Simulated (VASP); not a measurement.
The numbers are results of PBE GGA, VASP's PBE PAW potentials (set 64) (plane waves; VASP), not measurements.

The input files of a VASP run:

File POSCAR:
```
EuS
1
    0.0000000000     2.9850000000     2.9850000000
    2.9850000000     0.0000000000     2.9850000000
    2.9850000000     2.9850000000     0.0000000000
Eu S
1 1
Direct
  0.0000000000   0.0000000000   0.0000000000
  0.5000000000   0.5000000000   0.5000000000
```

### INCAR
```
ALGO  =  Normal
EDIFF  =  1E-6
ENCUT  =  400
GGA  =  PE
ISIF  =  2
ISMEAR  =  0
LASPH  =  T
LCHARG  =  F
LMAXMIX  =  6
LREAL  =  F
LWAVE  =  F
NELM  =  100
PREC  =  Accurate
SIGMA  =  0.05
SYSTEM  =  EuS
```

KPOINTS:
```
Automatic mesh
0
Gamma
6 6 6
0 0 0
```

POTCAR, in this order: Eu_2 S (PBE.64 set). Program: vasp_std.

The resulting files:

**OUTCAR**
```
 ion  position               nearest neighbor table
   1  0.000  0.000  0.000-   2 2.98   2 2.98   2 2.98   2 2.98   2 2.98   2 2.98
   2  0.500  0.500  0.500-   1 2.98   1 2.98   1 2.98   1 2.98   1 2.98   1 2.98
  LATTYP: Found a face centered cubic cell.
 ALAT       =     5.9700000000
 Subroutine PRICEL returns:
 Original cell was already a primitive cell.
 Subroutine GETGRP returns: Found 48 space group operations
The static configuration has the point symmetry O_h .
The dynamic configuration has the point symmetry O_h .
 Subroutine INISYM returns: Found 48 space group operations
 Subroutine IBZKPT returns following result:
 Found     16 irreducible k-points:

 Following reciprocal coordinates:
            Coordinates               Weight
  0.000000  0.000000  0.000000      1.000000
  0.166667  0.000000  0.000000      8.000000
  0.333333  0.000000  0.000000      8.000000
  0.500000  0.000000  0.000000      4.000000
  0.166667  0.166667  0.000000      6.000000
  0.333333  0.166667  0.000000     24.000000
  0.500000  0.166667  0.000000     24.000000
 -0.333333  0.166667  0.000000     24.000000
 -0.166667  0.166667  0.000000     12.000000
  0.333333  0.333333  0.000000      6.000000
  0.500000  0.333333  0.000000     24.000000
 -0.333333  0.333333  0.000000     12.000000
  0.500000  0.500000  0.000000      3.000000
  0.500000  0.333333  0.166667     24.000000
 -0.333333  0.333333  0.166667     24.000000
 -0.333333  0.500000  0.166667     12.000000
   k-points           NKPTS =     16   k-points in BZ     NKDIM =     16   number of bands    NBANDS=     11
   number of dos      NEDOS =    301   number of ions     NIONS =      2
   total plane-waves  NPLWV =  21952
   dimension x,y,z NGX =    28 NGY =   28 NGZ =   28
   dimension x,y,z NGXF=    56 NGYF=   56 NGZF=   56
   ions per type =               1   1
   PREC   = accura    normal or accurate (medium, high low for compatibility)
   ISTART =      0    job   : 0-new  1-cont  2-samecut
   ICHARG =      2    charge: 1-file 2-atom 10-const
   ISPIN  =      1    spin polarized calculation?
   LNONCOLLINEAR =      F non collinear calculations
   LSORBIT =      F    spin-orbit coupling
   INIWAV =      1    electr: 0-lowe 1-rand  2-diag
   ENCUT  =  400.0 eV  29.40 Ry    5.42 a.u.   6.88  6.88  6.88*2*pi/ulx,y,z
   NELM   =    100;   NELMIN=  2; NELMDL= -5     # of ELM steps
   EDIFF  = 0.1E-05   stopping-criterion for ELM
   LREAL  =      F    real-space projection
   NLSPLINE    = F    spline interpolate recip. space projectors
   LMAXMIX     =    6 max onsite mixed and CHGCAR
   VOSKOWN=      0    Vosko Wilk Nusair interpolation
   EDIFFG = 0.1E-04   stopping-criterion for IOM
   NSW    =      0    number of steps for IOM
   NBLOCK =      1;   KBLOCK =      1    inner block; outer block
   IBRION =     -1    ionic relax: 0-MD 1-quasi-New 2-CG
   NFREE  =      0    steps in history (QN), initial steepest desc. (CG)
   ISIF   =      2    stress and relaxation
   ISYM   =      2    0-nonsym 1-usesym 2-fastsym
   TEIN   =    0.0    initial temperature
   TEBEG  =    0.0;   TEEND  =   0.0 temperature during run
   SMASS  =  -3.00    Nose mass-parameter (am)
   PSTRESS=    0.0 pullay stress
   NELECT =      14.0000    total number of electrons
   EFERMI =   0.00;   METHOD = LEGACY
   ISMEAR =     0;   SIGMA  =   0.05  broadening in eV -4-tet -1-fermi 0-gaus
   IALGO  =     38    algorithm
   LDIAG  =      T    sub-space diagonalisation (order eigenvalues)
   IMIX   =      4    mixing-type and parameters
     AMIX     =   0.40;   BMIX     =  1.00
     AMIX_MAG =   1.60;   BMIX_MAG =  1.00
     AMIN     =   0.10
   GGA     = PE    functional components
   VOSKOWN =     0    Vosko Wilk Nusair interpolation
   LHFCALC =     F    Hartree Fock is set to
...
```

File OSZICAR:
```
       N       E                     dE             d eps       ncg     rms          rms(c)
DAV:   1     0.586859477838E+02    0.58686E+02   -0.52632E+03   376   0.910E+02
DAV:   2    -0.511111873760E+01   -0.63797E+02   -0.58599E+02   548   0.256E+02
DAV:   3    -0.108340362269E+02   -0.57229E+01   -0.56534E+01   587   0.622E+01
DAV:   4    -0.109135919626E+02   -0.79556E-01   -0.79426E-01   576   0.627E+00
DAV:   5    -0.109151840967E+02   -0.15921E-02   -0.15915E-02   527   0.830E-01    0.123E+01
DAV:   6    -0.105980438073E+02    0.31714E+00   -0.96609E-01   560   0.563E+00    0.878E+00
DAV:   7    -0.106116133986E+02   -0.13570E-01   -0.16453E-01   600   0.266E+00    0.325E+00
DAV:   8    -0.106165778558E+02   -0.49645E-02   -0.20439E-02   525   0.983E-01    0.148E-01
DAV:   9    -0.106170075171E+02   -0.42966E-03   -0.84281E-04   488   0.249E-01    0.127E-01
DAV:  10    -0.106173522408E+02   -0.34472E-03   -0.49999E-04   454   0.160E-01    0.679E-02
DAV:  11    -0.106173398430E+02    0.12398E-04   -0.91268E-05   552   0.593E-02    0.189E-02
DAV:  12    -0.106173408051E+02   -0.96208E-06   -0.33918E-06   514   0.156E-02
   1 F= -.10617341E+02 E0= -.10617341E+02  d E =-.311853E-14
```

**OUTCAR**
```
------------------------ aborting loop because EDIFF is reached ----------------------------------------
  FORCE on cell =-STRESS in cart. coord.  units (eV):
  Direction    XX          YY          ZZ          XY          YZ          ZX
  --------------------------------------------------------------------------------------
  Total       -0.8146400     -0.8146400     -0.8146400     -0.0000000     -0.0000000      0.0000000
  in kB      -24.5365394    -24.5365394    -24.5365394     -0.0000000     -0.0000000      0.0000000
  external PRESSURE =     -24.5365394 kB  Pullay stress =       0.0000000 kB
  volume of cell :       53.19
      direct lattice vectors                 reciprocal lattice vectors
     0.000000000  2.985000000  2.985000000    -0.167504188  0.167504188  0.167504188
     2.985000000  0.000000000  2.985000000     0.167504188 -0.167504188  0.167504188
     2.985000000  2.985000000  0.000000000     0.167504188  0.167504188 -0.167504188
  FREE ENERGIE OF THE ION-ELECTRON SYSTEM (eV)
  ---------------------------------------------------
  free  energy   TOTEN  =       -10.6173408051 eV

  energy  without entropy=      -10.6173408051  energy(sigma->0) =      -10.61734081
```
(Selected blocks of OUTCAR.)

The 4f electrons are frozen in the core of the lanthanide potential, so 4f levels, which can set the real gap, and their magnetism are missing.

The compound is EuS in the rock salt structure. The cell was not relaxed at this level.
